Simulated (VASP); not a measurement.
# TaRu (Pm-3m) in VASP: notebook

TaRu is run at these levels: PBEsol; tasks: single point, relaxation of cell and atoms.

All numbers are computed with VASP 6.6.1; they aren't measurements. Logs are shortened: lines on timing, memory, paths and dates and some standing lists are left out, and cuts for length are marked.

## Step 1: The cell of the first run

Symmetry: Pm-3m, No. 221, cubic system. Conventional cell: a = 3.139 Å, b = 3.139 Å, c = 3.139 Å, α = 90.00°, β = 90.00°, γ = 90.00°. Within 3.6 Å of Ta (site symmetry m-3m) lie 8 Ru at 2.72 Å and 6 Ta at 3.14 Å. Ru (site symmetry m-3m) has 8 Ta at 2.72 Å and 6 Ru at 3.14 Å within 3.6 Å.

## Step 2: Single point, PBEsol

The input, INCAR:

```
SYSTEM = TaRu
ALGO     = Normal         ! electronic algorithm
EDIFF    = 1E-6           ! SCF threshold, eV
ENCUT    = 520            ! plane-wave cutoff, eV
GGA      = PS             ! functional
ISIF     = 2              ! what is computed and relaxed
ISMEAR   = 1              ! smearing method
LASPH    = .TRUE.         ! aspherical terms in the spheres
LCHARG   = .TRUE.         ! write CHGCAR
LELF     = .TRUE.         ! ELF
LREAL    = .FALSE.        ! projectors in reciprocal space
LVHAR    = .TRUE.       
LWAVE    = .FALSE.        ! write WAVECAR
NBANDS   = 20             ! bands
NELM     = 60             ! most SCF steps
PREC     = Accurate       ! precision mode
SIGMA    = 0.1            ! smearing width, eV
```

The input, KPOINTS:

```
k-points
0
G
  15 15 15
  0 0 0
```

The input, POSCAR:

```
TaRu
1.0
    3.1390091389      0.0000000000      0.0000000000
    0.0000000000      3.1390091389      0.0000000000
    0.0000000000      0.0000000000      3.1390091389
Ta Ru
1 1
Direct
    0.0000000000      0.0000000000      0.0000000000
    0.5000000000      0.5000000000      0.5000000000
```

Potentials or basis: VASP PAW PBE potentials, release 64 (Ta_pv, Ru_pv).

Started as:

```bash
$ cat potpaw_PBE.64/Ta_pv/POTCAR potpaw_PBE.64/Ru_pv/POTCAR > POTCAR
$ mpirun -np 1 vasp_std > vasp.out
```

OUTCAR:

```text
SYSTEM = TaRu
   EDIFF = 1E-6
   ENCUT = 520
   GGA = PS
   ISIF = 2
   ISMEAR = 1
   LASPH = .TRUE.
   LREAL = .FALSE.
   NELM = 60
   PREC = Accurate

 ion  position               nearest neighbor table
   1  0.000  0.000  0.000-   2 2.72   2 2.72   2 2.72   2 2.72   2 2.72   2 2.72   2 2.72   2 2.72

   2  0.500  0.500  0.500-   1 2.72   1 2.72   1 2.72   1 2.72   1 2.72   1 2.72   1 2.72   1 2.72

  LATTYP: Found a simple cubic cell.
 ALAT       =     3.1390091389

  Lattice vectors:

 A1 = (   3.1390091389,   0.0000000000,   0.0000000000)
 A2 = (   0.0000000000,   3.1390091389,   0.0000000000)
 A3 = (   0.0000000000,   0.0000000000,   3.1390091389)

Analysis of symmetry for initial positions (statically):
=====================================================================
 Subroutine PRICEL returns:
 Original cell was already a primitive cell.

 Routine SETGRP: Setting up the symmetry group for a
 simple cubic supercell.

 Subroutine GETGRP returns: Found 48 space group operations
 (whereof 48 operations were pure point group operations)
 out of a pool of 48 trial point group operations.

The static configuration has the point symmetry O_h .

Analysis of symmetry for dynamics (positions and initial velocities):
=====================================================================
 Subroutine PRICEL returns:
 Original cell was already a primitive cell.

 Routine SETGRP: Setting up the symmetry group for a
 simple cubic supercell.

 Subroutine GETGRP returns: Found 48 space group operations
 (whereof 48 operations were pure point group operations)
 out of a pool of 48 trial point group operations.

The dynamic configuration has the point symmetry O_h .

 Subroutine INISYM returns: Found 48 space group operations
 (whereof 48 operations are pure point group operations),
 and found     1 'primitive' translations

----------------------------------------------------------------------------------------

                                     Primitive cell

  volume of cell :      30.9298

  direct lattice vectors                    reciprocal lattice vectors
     3.139009139  0.000000000  0.000000000     0.318571866  0.000000000  0.000000000
     0.000000000  3.139009139  0.000000000     0.000000000  0.318571866  0.000000000
     0.000000000  0.000000000  3.139009139     0.000000000  0.000000000  0.318571866

  length of vectors
     3.139009139  3.139009139  3.139009139     0.318571866  0.318571866  0.318571866

[... 77 lines left out ...]
   LASPH  =      T    aspherical Exc in radial PAW
   ENCUT  =  520.0 eV  38.22 Ry    6.18 a.u.   5.84  5.84  5.84*2*pi/ulx,y,z
   NELM   =     60;   NELMIN=  2; NELMDL= -5     # of ELM steps
   EDIFF  = 0.1E-05   stopping-criterion for ELM
   LREAL  =      F    real-space projection
   EDIFFG = 0.1E-04   stopping-criterion for IOM
   NSW    =      0    number of steps for IOM
   IBRION =     -1    ionic relax: 0-MD 1-quasi-New 2-CG
   NFREE  =      0    steps in history (QN), initial steepest desc. (CG)
   ISIF   =      2    stress and relaxation
   ISYM   =      2    0-nonsym 1-usesym 2-fastsym
   POTIM  = 0.5000    time-step for ionic-motion
   TEBEG  =    0.0;   TEEND  =   0.0 temperature during run
   PSTRESS=    0.0 pullay stress
   NELECT =      25.0000    total number of electrons
   NUPDOWN=      -1.0000    fix difference up-down
   EMIN   =  10.00;   EMAX   =-10.00  energy-range for DOS
   EFERMI =   0.00;   METHOD = LEGACY
   ISMEAR =     1;   SIGMA  =   0.10  broadening in eV -4-tet -1-fermi 0-gaus
   EFERMI_NEDOS =   21; number of points for ismear=-14 and -15
   IALGO  =     38    algorithm
   IMIX   =      4    mixing-type and parameters
     AMIX     =   0.40;   BMIX     =  1.00
     AMIX_MAG =   1.60;   BMIX_MAG =  1.00
  volume/ion in A,a.u.               =      15.46       104.36
  Fermi-wavevector in a.u.,A,eV,Ry     =   1.524973  2.881782 31.640943  2.325544
  Thomas-Fermi vector in A             =   2.633207
   LORBIT       =      0    0 simple, 1 ext, 2 COOP (PROOUT), +10 PAW based schemes
   GGA     = PS    functional components
   LHFCALC =     F    Hartree Fock is set to
   AEXX    =    0.0000 exact exchange contribution
   IVDW    =     0    specifies the selected vdW correction
   LEPSILON=     F    determine dielectric tensor
   LRPA    =     F    only Hartree local field effects (RPA)
 non-spin polarized calculation
 Methfessel and Paxton  Order N= 1 SIGMA  =   0.10
  energy-cutoff  :      520.00
  volume of cell :       30.93
 maximum number of plane-waves:       858
 NGX is ok and might be reduce to    24
   NGX = 11   NGY = 11   NGZ = 11

 number of electron      24.9999992 magnetization

 Free energy of the ion-electron system (eV)
  ---------------------------------------------------
  ext. energy  EPLUGINS =         0.00000000
  ---------------------------------------------------
  free energy    TOTEN  =       -23.22771775 eV

  energy without entropy =      -23.22781095  energy(sigma->0) =      -23.22774882

 E-fermi :   9.7459     XC(G=0): -13.5214

 val. band max:        9.7457107782   @ k =   0.2667   0.2000   0.0000
 cond. band min:       9.7478359111   @ k =   0.4000   0.2000   0.0000
 fundamental gap:      0.0021251329
 Fermi energy:         9.7458579215

 k-point     1 :       0.0000    0.0000    0.0000
  band No.  band energies     occupation
      1     -33.4678      2.00000
      2     -33.4678      2.00000
      3     -33.4678      2.00000
      4     -25.1719      2.00000
      5     -25.1719      2.00000
      6     -25.1719      2.00000
[... 541 lines left out ...]
     19      19.9522      0.00000
     20      20.8181      0.00000

 [... further k-points ...]

------------------------ aborting loop because EDIFF is reached ----------------------------------------

  FORCE on cell =-STRESS in cart. coord.  units (eV):
  Direction    XX          YY          ZZ          XY          YZ          ZX
  --------------------------------------------------------------------------------------
  -------------------------------------------------------------------------------------
  Total        0.0320736      0.0320736      0.0320736      0.0000000      0.0000000     -0.0000000
  in kB        1.6614259      1.6614259      1.6614259      0.0000000      0.0000000     -0.0000000
  external PRESSURE =       1.6614259 kB  Pullay stress =       0.0000000 kB

 VOLUME and BASIS-vectors are now :
 -----------------------------------------------------------------------------
  energy-cutoff  :      520.00
  volume of cell :       30.93
      direct lattice vectors                 reciprocal lattice vectors
     3.139009139  0.000000000  0.000000000     0.318571866  0.000000000  0.000000000
     0.000000000  3.139009139  0.000000000     0.000000000  0.318571866  0.000000000
     0.000000000  0.000000000  3.139009139     0.000000000  0.000000000  0.318571866

 POSITION                                       TOTAL-FORCE (eV/Angst)
 -----------------------------------------------------------------------------------
      0.00000      0.00000      0.00000         0.000000      0.000000      0.000000
      1.56950      1.56950      1.56950         0.000000      0.000000      0.000000
 -----------------------------------------------------------------------------------
    total drift:                                0.000000      0.000000     -0.000000

  FREE ENERGIE OF THE ION-ELECTRON SYSTEM (eV)
  ---------------------------------------------------
  free  energy   TOTEN  =       -23.2277177520 eV

  energy  without entropy=      -23.2278109465  energy(sigma->0) =      -23.22774882
```

It took 24 s on 1 thread of Intel Xeon 6975P-C (Granite Rapids), shared host; peak memory 0.19 GiB.

What came out:

```yaml
Free_energy: -23.2277 eV
Pressure: 0.2 GPa
Band_gap_on_the_k_mesh: zero (an odd number of electrons rules out a gap without spin polarisation)
```

Caveat: the PAW data sets were made with another functional, which shifts forces and pressure a little; spin-orbit coupling is left out, which moves the levels of the heavy elements.

## Step 3: Relaxation of cell and atoms, PBEsol

This run uses another cell than the first one, of 16.23 Å³/atom.

The input, INCAR:

```
PREC = Accurate ; ENCUT = 600
EDIFF = 1E-6 ; ISMEAR = 1
SIGMA = 0.1 ; LREAL = F
LASPH = T ; NELM = 60
ALGO = Normal ; ISIF = 3
LWAVE = F ; LCHARG = F
GGA = PS ; IBRION = 2
NSW = 80 ; EDIFFG = -0.03
```

The input, KPOINTS:

```
Automatic mesh
0
Gamma
  15 15 15
```

The input, POSCAR:

```
TaRu
1.0
    3.1900000000      0.0000000000      0.0000000000
    0.0000000000      3.1900000000      0.0000000000
    0.0000000000      0.0000000000      3.1900000000
Ta Ru
1 1
Direct
    0.0000000000      0.0000000000      0.0000000000
    0.5000000000      0.5000000000      0.5000000000
```

Potentials or basis: VASP PAW PBE potentials, release 64 (Ta_pv, Ru_pv).

Started as:

```bash
$ cat potpaw_PBE.64/Ta_pv/POTCAR potpaw_PBE.64/Ru_pv/POTCAR > POTCAR
$ mpirun -np 1 vasp_std > vasp.out
```

It took 1.9 min on 1 thread of Intel Xeon 6975P-C (Granite Rapids), shared host; peak memory 0.24 GiB.

It converged, with:

```yaml
Free_energy: -23.2292 eV
Relaxed_volume: 15.48 Å³/atom
Relaxed_cell: a = 3.140 Å, b = 3.140 Å, c = 3.140 Å, α = 90.00°, β = 90.00°, γ = 90.00°
Space_group_after_relaxing_to_0.1_Å: Pm-3m (No. 221)
Energy_gained_by_relaxing: 29.0 meV/atom
Ionic_steps: 4
Pressure_after_relaxing: -0.1 GPa
Band_gap_on_the_k_mesh: zero (an odd number of electrons rules out a gap without spin polarisation)
```

Step by step:
```csv
step,energy change (eV),largest force (eV/Å),pressure (GPa),volume (Å³)
1,0.0000,0.0000,-11.76,32.46
2,0.4360,0.0000,47.14,27.18
3,-0.0579,0.0000,-0.64,31.03
4,-0.0580,0.0000,-0.12,30.96
```

Final structure:
```yaml
crystal:
  lattice:
    - [3.14015, 0.00000, 0.00000]
    - [0.00000, 3.14015, 0.00000]
    - [0.00000, 0.00000, 3.14015]
  atoms:
    - { symbol: Ta, position: [0.00000, 0.00000, 0.00000] }
    - { symbol: Ru, position: [0.50000, 0.50000, 0.50000] }
```

Levels at points of the mesh, in eV from the Fermi level:
```csv
k point,band 9,band 10,band 11,band 12,band 13,band 14,band 15,band 16
"(0.00, 0.00, 0.00)",-6.20,-2.49,-2.49,-2.49,1.01,1.01,4.23,4.23
```

Caveat: the PAW data sets were made with another functional, which shifts forces and pressure a little; spin-orbit coupling is left out, which moves the levels of the heavy elements.
